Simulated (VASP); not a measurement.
Here is the system:

```
CELL_PARAMETERS angstrom
      0.00000     2.72679     2.72679
      2.72679     0.00000     2.72679
      2.72679     2.72679     0.00000
ATOMIC_POSITIONS crystal
  Ca 0.00000 0.00000 0.00000
  F  0.25000 0.25000 0.25000
  F  0.75000 0.75000 0.75000
```

Computed with r2SCAN meta-GGA, VASP's PBE PAW potentials (set 64) (plane waves; VASP). Run with 600 eV cut-off, 10×10×10 Γ-centred mesh, Gaussian smearing of 0.050 eV, potentials Ca_sv F.

Each row applies one change to this cell, which was relaxed at other settings and keeps the small stress of the first row; at a fixed cut-off the stress holds a Pulay part, so it need not integrate to ΔE exactly. Stress is in GPa, positive when the cell is compressed; gaps are those on the k-mesh, and 0.00 means metallic.

```csv
change,ΔE (meV/atom),σxx,σyy,σzz,"largest shear component, with its sign (GPa)",largest force (eV/Å),gap (eV)
none,0.0,-0.27,-0.27,-0.27,0.00,0.000,7.98
shear strain γ_xy = +0.5 % with the ions relaxed,0.0,-0.25,-0.25,-0.25,-0.17,0.004,7.98
shear strain γ_xy = -0.5 % with the ions relaxed,0.0,-0.25,-0.25,-0.25,0.17,0.004,7.98
shear strain γ_xy = +1.0 % with the ions relaxed,0.1,-0.25,-0.25,-0.25,-0.36,0.000,7.98
shear strain γ_xy = -1.0 % with the ions relaxed,0.1,-0.25,-0.25,-0.25,0.36,0.000,7.98
shear strain γ_xy = +1.5 % with the ions relaxed,0.3,-0.24,-0.24,-0.24,-0.54,0.000,7.98
shear strain γ_xy = -1.5 % with the ions relaxed,0.3,-0.24,-0.24,-0.24,0.54,0.000,7.98
shear strain γ_xy = +2.0 % with the ions relaxed,0.6,-0.23,-0.23,-0.23,-0.72,0.000,7.98
shear strain γ_xy = -2.0 % with the ions relaxed,0.5,-0.23,-0.23,-0.23,0.71,0.000,7.98
shear strain γ_xy = +2.5 % with the ions relaxed,0.9,-0.22,-0.22,-0.21,-0.89,0.000,7.98
shear strain γ_xy = -2.5 % with the ions relaxed,0.9,-0.22,-0.22,-0.21,0.90,0.000,7.98
shear strain γ_xy = +3.0 % with the ions relaxed,1.4,-0.21,-0.21,-0.20,-1.07,0.000,7.98
shear strain γ_xy = -3.0 % with the ions relaxed,1.3,-0.21,-0.21,-0.19,1.08,0.000,7.98
```

Failed runs are left out, and for metals the shear rows, which the mesh's noise covers.

The compound is CaF2 in the fluorite structure.
